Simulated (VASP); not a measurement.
## TiO2 (Anatase): X-ray absorption with a core hole

Wanted: the near-edge structure of TiO2 (Anatase). The cell is of the anatase type, one of the forms listed for this formula, which need not be the common one. The start is a cell from a database of measured crystal structures.

Method: PBE, no spin polarisation; plane waves and PAW (Ti_sv, O), in the first sound run; inputs show where later runs differ, in VASP 6.6.1.

**1. The host crystal**

The structure is tetragonal, space group I4_1/amd (No. 141). The conventional cell has a = 3.784 Å, b = 3.784 Å, c = 9.515 Å, α = 90.00°, β = 90.00°, γ = 90.00°. Nearest to Ti lie 6 O at 1.93 to 1.98 Å. O has 3 Ti at 1.93 to 1.98 Å nearest. Farther neighbours and most contacts between anions are not listed.

**2. Relaxation**

The atoms are relaxed first inside the given cell, which is kept (ISIF = 2), since core levels depend on the positions.

INCAR reads:

```
SYSTEM = TiO2
PREC = Accurate
ENCUT = 520
EDIFF = 1E-06
NELM = 100
ISMEAR = 0
SIGMA = 0.05
LREAL = .FALSE.
ALGO = Normal
GGA = PE
NBANDS = 30
LASPH = .TRUE.
LWAVE = .FALSE.
LCHARG = .FALSE.
KPAR = 8
IBRION = 2
NSW = 60
ISIF = 2
EDIFFG = -0.01
```

POSCAR reads:

```
TiO2
1.0
   -1.8921000000      1.8921000000      4.7573000000
    1.8921000000     -1.8921000000      4.7573000000
    1.8921000000      1.8921000000     -4.7573000000
Ti O
2 4
Direct
    0.0000000000      0.0000000000      0.0000000000
    0.7500000000      0.2500000000      0.5000000000
    0.2081000000      0.2081000000      0.0000000000
    0.9581000000      0.4581000000      0.5000000000
    0.5419000000      0.0419000000      0.5000000000
    0.7919000000      0.7919000000      0.0000000000
```

KPOINTS reads:

```
Automatic mesh
0
Gamma
8 8 8
0 0 0
```

The projector-augmented-wave data sets are Ti_sv and O (PBE family, release 64).

The run is started by

```bash
> mpirun -np 8 vasp_std
```

What it wrote:

```text
[banner, memory and clock lines left out]
running    8 mpi-ranks, on    1 nodes
 distrk:  each k-point on    1 cores,    8 groups
 distr:  one band on    1 cores,    1 groups

 POSCAR found type information on POSCAR TiO
 POSCAR found :  2 types and       6 ions
|                                                                             |
|           W    W    AA    RRRRR   N    N  II  N    N   GGGG   !!!           |
|           W    W   A  A   R    R  NN   N  II  NN   N  G    G  !!!           |
|           W    W  A    A  R    R  N N  N  II  N N  N  G       !!!           |
|           W WW W  AAAAAA  RRRRR   N  N N  II  N  N N  G  GGG   !            |
|           WW  WW  A    A  R   R   N   NN  II  N   NN  G    G                |
|           W    W  A    A  R    R  N    N  II  N    N   GGGG   !!!           |
|                                                                             |
|     For optimal performance we recommend to set                             |
|       NCORE = 2 up to number-of-cores-per-socket                            |
|     NCORE specifies how many cores store one orbital (NPAR=cpu/NCORE).      |
|     This setting can greatly improve the performance of VASP for DFT.       |
|     The default, NCORE=1 might be grossly inefficient on modern             |
|     multi-core architectures or massively parallel machines. Do your        |
|     Unfortunately you need to use the default for GW and RPA                |
|     calculations (for HF NCORE is supported but not extensively tested      |
|     yet).                                                                   |
|                                                                             |

 LDA part: xc-table for (Slater+PW92), standard interpolation
 POSCAR, INCAR and KPOINTS ok, starting setup
 FFT: planning ... GRIDC
 FFT: planning ... GRID_SOFT
 FFT: planning ... GRID
 WAVECAR not read
 entering main loop
       N       E                     dE             d eps       ncg     rms          rms(c)
DAV:   1     0.679375507628E+03    0.67938E+03   -0.24773E+04  3540   0.186E+03
DAV:   2     0.386066512339E+02   -0.64077E+03   -0.61068E+03  3926   0.551E+02
DAV:   3    -0.658233589142E+02   -0.10443E+03   -0.10207E+03  5148   0.205E+02
DAV:   4    -0.707942834667E+02   -0.49709E+01   -0.49642E+01  5056   0.454E+01
DAV:   5    -0.710139237271E+02   -0.21964E+00   -0.21960E+00  4904   0.754E+00    0.322E+01
DAV:   6    -0.542114787568E+02    0.16802E+02   -0.10391E+02  4588   0.978E+01    0.115E+01
DAV:   7    -0.539739032244E+02    0.23758E+00   -0.15185E+01  4554   0.321E+01    0.855E+00
DAV:   8    -0.538855596181E+02    0.88344E-01   -0.26509E+00  4212   0.163E+01    0.320E+00
DAV:   9    -0.538240507364E+02    0.61509E-01   -0.58019E-01  4990   0.669E+00    0.109E+00
DAV:  10    -0.538301116218E+02   -0.60609E-02   -0.80502E-02  4082   0.226E+00    0.524E-01
DAV:  11    -0.538258202544E+02    0.42914E-02   -0.29352E-02  4600   0.115E+00    0.120E-01
DAV:  12    -0.538258192898E+02    0.96460E-06   -0.30490E-03  4056   0.546E-01    0.815E-02
DAV:  13    -0.538257668368E+02    0.52453E-04   -0.22928E-04  4132   0.166E-01    0.161E-02
DAV:  14    -0.538257757818E+02   -0.89450E-05   -0.55288E-05  4992   0.656E-02    0.161E-02
DAV:  15    -0.538257741648E+02    0.16169E-05   -0.21787E-05  4468   0.433E-02    0.254E-03
DAV:  16    -0.538257741194E+02    0.45463E-07   -0.78021E-07  1956   0.974E-03
   1 F= -.53825774E+02 E0= -.53825774E+02  d E =-.538258E+02
 curvature:   0.00 expect dE= 0.000E+00 dE for cont linesearch  0.000E+00
 trial: gam= 0.00000 g(F)=  0.300E-02 g(S)=  0.000E+00 ort = 0.000E+00 (trialstep = 0.100E+01)
 search vector abs. value=  0.300E-02
 bond charge predicted
       N       E                     dE             d eps       ncg     rms          rms(c)
DAV:   1    -0.538265668919E+02   -0.79273E-03   -0.82661E-01  3540   0.524E+00    0.129E-01
DAV:   2    -0.538277768937E+02   -0.12100E-02   -0.14001E-02  3984   0.782E-01    0.982E-02
DAV:   3    -0.538276879054E+02    0.88988E-04   -0.44097E-04  4806   0.135E-01    0.665E-02
DAV:   4    -0.538276325040E+02    0.55401E-04   -0.25424E-04  3834   0.124E-01    0.122E-02
DAV:   5    -0.538276351309E+02   -0.26269E-05   -0.51891E-05  3944   0.507E-02    0.818E-03
DAV:   6    -0.538276348022E+02    0.32863E-06   -0.21720E-06  2540   0.121E-02
   2 F= -.53827635E+02 E0= -.53827635E+02  d E =-.186068E-02
 trial-energy change:   -0.001861  1 .order   -0.001872   -0.002998   -0.000747
 step:   1.3459(harm=  1.3317)  dis= 0.00809  next Energy=   -53.827763 (dE=-0.199E-02)
 bond charge predicted
       N       E                     dE             d eps       ncg     rms          rms(c)
DAV:   1    -0.538276289971E+02    0.61337E-05   -0.98916E-02  3540   0.181E+00    0.435E-02
DAV:   2    -0.538277741571E+02   -0.14516E-03   -0.16762E-03  3978   0.270E-01    0.335E-02
DAV:   3    -0.538277636899E+02    0.10467E-04   -0.52327E-05  4748   0.455E-02    0.225E-02
DAV:   4    -0.538277573387E+02    0.63511E-05   -0.30590E-05  3852   0.428E-02    0.389E-03
DAV:   5    -0.538277576283E+02   -0.28954E-06   -0.61497E-06  2930   0.176E-02
   3 F= -.53827758E+02 E0= -.53827758E+02  d E =-.198351E-02
 curvature:  -0.66 expect dE=-0.137E-06 dE for cont linesearch -0.137E-06
 trial: gam= 0.00000 g(F)=  0.206E-06 g(S)=  0.000E+00 ort =-0.249E-04 (trialstep = 0.107E+01)
 search vector abs. value=  0.206E-06
 reached required accuracy - stopping structural energy minimisation
```

Run time: 56 s. Hardware: 8 MPI ranks of Intel Xeon 6975P-C (Granite Rapids), shared host; peak memory 2.8 GiB.

The logs omit lines about the potential files and the build; timing stands in the text.

From OUTCAR (step 2):

```text
ion  position               nearest neighbor table
   1  0.000  0.000  0.000-   5 1.93   4 1.93   5 1.93   4 1.93   3 1.98   6 1.98
   2  0.750  0.250  0.500-   6 1.93   3 1.93   6 1.93   3 1.93   4 1.98   5 1.98
   3  0.208  0.208  0.000-   2 1.93   2 1.93   1 1.98
   4  0.958  0.458  0.500-   1 1.93   1 1.93   2 1.98
   5  0.542  0.042  0.500-   1 1.93   1 1.93   2 1.98
   6  0.792  0.792  0.000-   2 1.93   2 1.93   1 1.98

  LATTYP: Found a body centered tetragonal cell.
 ALAT       =     3.7842000000
 C/A-ratio  =     2.5142962846

 Subroutine GETGRP returns: Found 16 space group operations
 (whereof  8 operations were pure point group operations)

The static configuration has the point symmetry D_2d.
 The point group associated with its full space group is D_4h.

 Found     59 irreducible k-points:

   k-points           NKPTS =     59   k-points in BZ     NKDIM =     59   number of bands    NBANDS=     30

   dimension x,y,z NGX =    42 NGY =   42 NGZ =   42
   dimension x,y,z NGXF=    84 NGYF=   84 NGZF=   84

   ENCUT  =  520.0 eV  38.22 Ry    6.18 a.u.  10.15 10.15 10.15*2*pi/ulx,y,z

   NELECT =      48.0000    total number of electrons

 k-points in reciprocal lattice and weights: Automatic mesh
   0.00000000  0.00000000  0.00000000       0.002
   0.12500000  0.00000000  0.00000000       0.016
   0.25000000  0.00000000  0.00000000       0.016
   0.37500000  0.00000000 -0.00000000       0.016
   0.50000000  0.00000000  0.00000000       0.008
   0.12500000  0.12500000  0.00000000       0.016
   0.25000000  0.12500000 -0.00000000       0.031
   0.37500000  0.12500000  0.00000000       0.031
   0.50000000  0.12500000 -0.00000000       0.031
[...]
-0.37500000 -0.37500000  0.37500000       0.004
   0.50000000  0.50000000  0.50000000       0.002

 average (electrostatic) potential at core
       1 -77.1253       2 -77.1253       3 -70.3117       4 -70.3117       5 -70.3117
       6 -70.3117

 E-fermi :   3.7384

 k-point     1 :       0.0000    0.0000    0.0000
  band No.  band energies     occupation
    ...
     20       2.6329      2.00000
     21       2.6357      2.00000
     22       2.6357      2.00000
     23       2.9300      2.00000
     24       2.9300      2.00000
     25       5.4979      0.00000
     26       6.2357      0.00000
     27       7.3364      0.00000
     28       7.3364      0.00000
     29       7.3764      0.00000
    ...

 k-point     2 :       0.1250    0.0000    0.0000
  band No.  band energies     occupation
    ...
     20       2.2855      2.00000
     21       2.5272      2.00000
     22       2.6344      2.00000
     23       2.7216      2.00000
     24       2.9488      2.00000
     25       5.8528      0.00000
     26       6.2971      0.00000
     27       6.9563      0.00000
     28       7.1338      0.00000
     29       7.2968      0.00000
    ...

 k-point     3 :       0.2500    0.0000    0.0000
  band No.  band energies     occupation
    ...
     20       1.7346      2.00000
     21       2.0487      2.00000
     22       2.6036      2.00000
     23       2.6104      2.00000
     24       2.8794      2.00000
     25       6.3552      0.00000
     26       6.6246      0.00000
     27       6.6979      0.00000
     28       6.9757      0.00000
     29       7.2336      0.00000
    ...

  Total        2.3287875      2.3287875      2.2791001      0.0000000      0.0000000      0.0000000
  in kB       54.7686119     54.7686119     53.6000605      0.0000000      0.0000000      0.0000000
  external PRESSURE =      54.3790948 kB  Pullay stress =       0.0000000 kB

  energy-cutoff  :      520.00
  volume of cell :       68.13
      direct lattice vectors                 reciprocal lattice vectors
    -1.892100000  1.892100000  4.757300000     0.000000000  0.264256646  0.105101633
     1.892100000 -1.892100000  4.757300000     0.264256646  0.000000000  0.105101633
     1.892100000  1.892100000 -4.757300000     0.264256646  0.264256646  0.000000000

 POSITION                                       TOTAL-FORCE (eV/Angst)
 -----------------------------------------------------------------------------------
      0.00000      0.00000      0.00000         0.000000      0.000000     -0.000000
      0.00000      1.89210      2.37865         0.000000      0.000000     -0.000000
      0.00000      0.00000      1.98808        -0.000000     -0.000000     -0.001033
      0.00000      1.89210      4.36673        -0.000000     -0.000000     -0.001033
      0.00000      1.89210      0.39057         0.000000      0.000000      0.001033
      0.00000      0.00000      7.52652        -0.000000     -0.000000      0.001033
 -----------------------------------------------------------------------------------
    total drift:                               -0.000000     -0.000000      0.000000

  FREE ENERGIE OF THE ION-ELECTRON SYSTEM (eV)
  ---------------------------------------------------
  free  energy   TOTEN  =       -53.8277576283 eV

  energy  without entropy=      -53.8277576283  energy(sigma->0) =      -53.82775763

 reached required accuracy - stopping structural energy minimisation

[... 3 further parts left out ...]
```

The run keeps the 16 symmetry operations of its start, so it cannot find a distortion of lower symmetry.

The steps of the relaxation:

```
step  energy less that of the first step (eV)  largest force (eV/Å)
   1                                   0.0000                0.1246
   2                                  -0.0019                0.0310
   3                                  -0.0020                0.0010
```

Final coordinates:

```
Ti O
1.0
    -1.89210    1.89210    4.75730
     1.89210   -1.89210    4.75730
     1.89210    1.89210   -4.75730
Ti O
2 4
Direct
  0.00000 0.00000 0.00000
  0.75000 0.25000 0.50000
  0.20895 0.20895 0.00000
  0.95895 0.45895 0.50000
  0.54105 0.04105 0.50000
  0.79105 0.79105 0.00000
```

Numbers from this step:

| Item | Value |
| --- | --- |
| free energy (TOTEN) | -53.8278 eV |
| Fermi energy | 3.738 eV |
| pressure | 5.438 GPa |

At PBE, with these data sets, the largest force is down to 0.0010 eV/Å.

(Part 1 of 4 ends here.)

[Lines on the potential files, build, host, timing and source positions are cut from VASP's logs without a mark.]

[Logs are printed without paths, hosts, clocks, repeated set-up lines and the standing remarks that a program may print on its own settings, such as how far it seeks lower states.]

[Hosts, paths, dates, database ids (printed as entryN), source tags and the programs' standing remarks are cut or masked in the printed files.]
